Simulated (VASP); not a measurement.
CaIn2Au (a cell with a defect): single point with PBE

The system is CaIn2Au (a cell with a defect).

```
In Au Ca
1.0
     4.58619   -0.03210   -0.00385
     2.33169   -5.60316    0.01721
     0.00645    0.02669   -7.52514
In Au Ca
4 2 2
Direct
  0.81811 0.40915 0.74788
  0.38613 0.30040 0.95955
  0.66147 0.73039 0.45643
  0.35703 0.28861 0.55139
  0.21261 0.58236 0.24734
  0.62652 0.72131 0.04224
  0.08836 0.84621 0.75295
  0.98012 0.11961 0.25057
```

The cell was built by a generator and needn't be a form met in nature.

* Program: VASP 6.6.1
* Task: single point
* Functional: PBE
* Potentials or basis: VASP PAW PBE potentials, release 64 (In_d, Au, Ca_sv)
* Cutoff: 520 eV
* k mesh: 4 × 3 × 2
* Occupations: gaussian, width 0.1 eV
* Spin: no spin polarisation
* Dipole correction: no
* Further INCAR settings: ALGO = Fast; EDIFF = 1e-06; NBANDS = 57

- Pressure: 3.7 GPa
- Largest force: 1.404 eV/Å
- Band gap on the k mesh: none (metal or under the smearing width)

Forces in eV/Å, atoms in the order of the input:
```
In  -0.334 -0.355 -0.506
In  -0.256  1.032 -0.447
In  -0.343 -0.464  1.080
In   0.728  0.764  0.926
Au   0.090 -0.059 -0.720
Au   0.252 -0.654 -0.105
Ca   0.063 -0.016 -0.499
Ca  -0.200 -0.247  0.272
```

Stress tensor (GPa, compression positive):
```
 3.97  0.38  0.85
 0.38  1.44 -0.11
 0.85 -0.11  5.76
```

Levels at points of the mesh, in eV from the Fermi level:
| k point | band 45 | band 46 | band 47 | band 48 | band 49 | band 50 |
| --- | --- | --- | --- | --- | --- | --- |
| (0.00, 0.00, 0.00) | -0.72 | -0.49 | -0.25 | 0.78 | 1.06 | 1.62 |
| (0.50, 0.00, 0.00) | -1.87 | -1.68 | -1.07 | -0.04 | 0.34 | 1.53 |
| (0.00, 0.00, 0.50) | -1.04 | -0.84 | -0.64 | 0.34 | 0.95 | 1.53 |
| (0.50, 0.00, 0.50) | -1.64 | -1.38 | -0.77 | -0.02 | 1.12 | 1.49 |

Run time: 13 min on 1 thread of AMD EPYC 7R13 Processor (Zen 3), on a shared host, peak memory 0.35 GiB.

Caveat: the k mesh is coarse (spacing up to 0.42 Å⁻¹), so the values aren't converged. Spin-orbit coupling is left out, which matters for the levels of Au.
